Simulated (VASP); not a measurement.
Level of theory: LDA (Ceperley-Alder, Perdew-Zunger) with spin-orbit coupling, VASP's LDA PAW potentials (set 64) (plane waves; VASP).

VASP input:

**INCAR**
```
ISIF = 2
ENCUT = 300
LREAL = F   ! projection in real space or not
LCHARG = F
SIGMA = 0.136   ! width (eV)
LWAVE = F
PREC = Accurate
LSORBIT = T
MAGMOM = 18*0.0
LASPH = T   ! aspherical one-centre terms
NELM = 100   ! most electronic steps
LNONCOLLINEAR = T
GGA_COMPAT = F
LORBIT = 11   ! lm-projected
ALGO = Normal   ! blocked Davidson
ISMEAR = -1   ! Fermi-Dirac
EDIFF = 1E-6   ! SCF stop (eV)
LMAXMIX = 6   ! l cut-off of mixed one-centre charges
SYSTEM = HfGe2
```

KPOINTS:
```
Automatic mesh
0
Gamma
4 4 4
0 0 0
```

File POSCAR:
```
HfGe2
1
    1.9077000000    -7.5020000000     0.0000000000
    1.9077000000     7.5020000000     0.0000000000
    0.0000000000     0.0000000000     3.7798000000
Hf Ge
2 4
Direct
  0.8940000000   0.1060000000   0.2500000000
  0.1060000000   0.8940000000   0.7500000000
  0.2500000000   0.7500000000   0.2500000000
  0.7500000000   0.2500000000   0.7500000000
  0.5590000000   0.4410000000   0.2500000000
  0.4410000000   0.5590000000   0.7500000000
```

POTCAR, in this order: Hf_pv Ge_d (LDA.64 set). Program: vasp_ncl.

### Question
What will the output report for the number of irreducible k-points (NKPTS), largest plane-wave count, number of space-group operations, FFT grid (NGX, NGY, NGZ)?

### Answer

```
Quantity                                       Value
--------------------------------------  ------------
number of irreducible k-points (NKPTS)            21
largest plane-wave count                        2582
number of space-group operations                   8
FFT grid (NGX, NGY, NGZ)                48 × 48 × 24
```

The structure comes from a measured HfGe2 entry of the Crystallography Open Database, whose conditions weren't checked. The cell was not relaxed at this level. The plane-wave count covers both spinor components. The run is one of a series of settings (GGA_COMPAT = .FALSE., LNONCOLLINEAR = .TRUE., LSORBIT = .TRUE., MAGMOM = 0.0 0.0 0.0 0.0 0.0 0.0 0.0 0.0 0.0 0.0 0.0 0.0 0.0 0.0 0.0 0.0 0.0 0.0, program vasp_ncl against the base run), some of them coarse on purpose.
